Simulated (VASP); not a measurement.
OSZICAR of a VASP run on Ti (hcp):

File OSZICAR:
```
       N       E                     dE             d eps       ncg     rms          rms(c)
DAV:   1     0.244305382501E+03    0.24431E+03   -0.13638E+04  3840   0.188E+03
DAV:   2    -0.300339192437E+01   -0.24731E+03   -0.24569E+03  3992   0.509E+02
DAV:   3    -0.331034834513E+02   -0.30100E+02   -0.29849E+02  7544   0.144E+02
DAV:   4    -0.344155380554E+02   -0.13121E+01   -0.13119E+01  3968   0.321E+01
DAV:   5    -0.344897557787E+02   -0.74218E-01   -0.74215E-01  6280   0.539E+00    0.150E+01
DAV:   6    -0.271359217361E+02    0.73538E+01   -0.20288E+01  4800   0.608E+01    0.201E+00
DAV:   7    -0.246000239284E+02    0.25359E+01   -0.31293E+00  6368   0.142E+01    0.251E+00
DAV:   8    -0.252565752565E+02   -0.65655E+00   -0.46954E-01  4968   0.470E+00    0.209E+00
DAV:   9    -0.257575813413E+02   -0.50101E+00   -0.47980E-01  3840   0.937E+00    0.164E+00
DAV:  10    -0.258790704871E+02   -0.12149E+00   -0.26640E-01  4376   0.521E+00    0.373E-01
DAV:  11    -0.258838486527E+02   -0.47782E-02   -0.21246E-02  5128   0.142E+00    0.377E-01
DAV:  12    -0.258495534130E+02    0.34295E-01   -0.23590E-02  3888   0.172E+00    0.648E-02
DAV:  13    -0.258797231555E+02   -0.30170E-01   -0.15254E-02  3856   0.145E+00    0.796E-02
DAV:  14    -0.258802879186E+02   -0.56476E-03   -0.10105E-03  6096   0.326E-01    0.928E-02
DAV:  15    -0.258813567150E+02   -0.10688E-02   -0.47491E-04  3880   0.244E-01    0.493E-02
DAV:  16    -0.258809904085E+02    0.36631E-03   -0.38429E-04  5512   0.196E-01    0.116E-02
DAV:  17    -0.258809957546E+02   -0.53461E-05   -0.19321E-05  4312   0.480E-02    0.506E-03
DAV:  18    -0.258809914885E+02    0.42661E-05   -0.31651E-06  3496   0.225E-02    0.213E-03
DAV:  19    -0.258810023183E+02   -0.10830E-04   -0.13995E-06  2384   0.133E-02    0.258E-03
DAV:  20    -0.258809992775E+02    0.30408E-05   -0.38692E-07  2072   0.739E-03    0.593E-04
DAV:  21    -0.258809996906E+02   -0.41311E-06   -0.11841E-07  2056   0.356E-03
   1 F= -.24840056E+02 E0= -.24840561E+02  d E =-.248401E+02
```

Task: Which electronic solver shows in the log?

Result: It is blocked Davidson (ALGO = Normal, or the opening steps of other solvers). The INCAR had ALGO = Normal.

Task: Can the final energy be trusted as converged?

Result: Self-consistency was reached. It stopped with EDIFF = 1E-6, NELM = 100, NSW = 40 and EDIFFG = -0.02 after 1 ionic step (r2SCAN meta-GGA, plane waves, VASP's PBE PAW potentials (set 64)).

The compound is Ti in the hcp structure. It was relaxed first under an external pressure of 5 GPa, which this run applies too (PSTRESS = 50). F and E0 in the last line therefore include the pressure–volume term, which the energies in the DAV lines leave out.
